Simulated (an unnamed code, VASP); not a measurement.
## Na2N: VASP beside the unnamed code

INCAR

```
SYSTEM = Na2N
  ALGO = Normal
  EDIFF = 1E-6
  ENCUT = 520
  GGA = PE
  ISIF = 2
  ISMEAR = -1
  LASPH = .TRUE.
  LCHARG = .TRUE.
  LELF = .TRUE.
  LREAL = .FALSE.
  LVHAR = .TRUE.
  LWAVE = .FALSE.
  NBANDS = 16
  NELM = 60
  PREC = Accurate
  SIGMA = 0.1
```

File KPOINTS:

```
k-points
0
G
  10 10 10
  0 0 0
```

Contents of POSCAR:

```
Na2N
1.0
    0.0000000000      2.8214180000      2.8214180000
    2.8214180000      0.0000000000      2.8214180000
    2.8214180000      2.8214180000      0.0000000000
N Na
1 2
Direct
    0.0000000000      0.0000000000      0.0000000000
    0.2500000000      0.2500000000      0.2500000000
    0.7500000000      0.7500000000      0.7500000000
```

Input for the unnamed code:

```yaml
crystal:
  lattice:
    - [0.0, 2.821418, 2.821418]
    - [2.821418, 0.0, 2.821418]
    - [2.821418, 2.821418, 0.0]
  atoms:
    - { symbol: "N", position: [0.0, 0.0, 0.0] }
    - { symbol: Na, position: [0.25, 0.25, 0.25] }
    - { symbol: Na, position: [0.75, 0.75, 0.75] }
  symmetry: { tolerance: 0.0003 }
kpoints:
  mp_grid: { grid: [10, 10, 10], shift: [0, 0, 0] }
  band_path:
    path:
      - [0.0, 0.0, 0.0]
      - [0.5, 0.0, 0.5]
      - [0.625, 0.25, 0.625]
      - [0.375, 0.375, 0.75]
      - [0.0, 0.0, 0.0]
      - [0.5, 0.5, 0.5]
      - [0.5, 0.25, 0.75]
      - [0.5, 0.0, 0.5]
    npoints: 8
magnetization:
  spin_polarized: false
scf:
  occupations: { method: fermi_dirac }
  lower_state_search: "off"
  max_iter: 200
hamiltonian:
  pseudopotentials: { kind: paw }
  xc: pbe
basis:
  ecutwfc: 420
  fft_grid_basis: typed
output:
  forces: true
  stress: true
  eigenvalues: true
  bader: true
  populations: true
  elf: true
  write_potential: true
  volumetric_format: npy
  dos:
    e_range: [-12, 8]
    de: 0.05
    projected: { site_lists: { "N": ["N"], Na: [Na] } }
checkpoint:
  read: saved_state
```

Alike in both runs: task single point; functional PBE; k mesh 10 × 10 × 10; no spin polarisation.

|  | VASP | unnamed code |
| --- | --- | --- |
| version | VASP 6.6.1 | unnamed code |
| potentials or method | VASP PAW PBE potentials, release 64 (N, Na_pv) | PAW plane waves |
| plane-wave cutoff (eV) | 520 | 420 |
| occupations | fermi-dirac, width 0.1 eV | fermi-dirac |
| valence electrons in the cell | 19 | 23 |

|  | VASP | unnamed code | unnamed code less VASP |
| --- | --- | --- | --- |
| pressure (GPa) | 5.2 | 5.2 | -0.07 |

The two sets of potentials don't hold the same shells in valence.
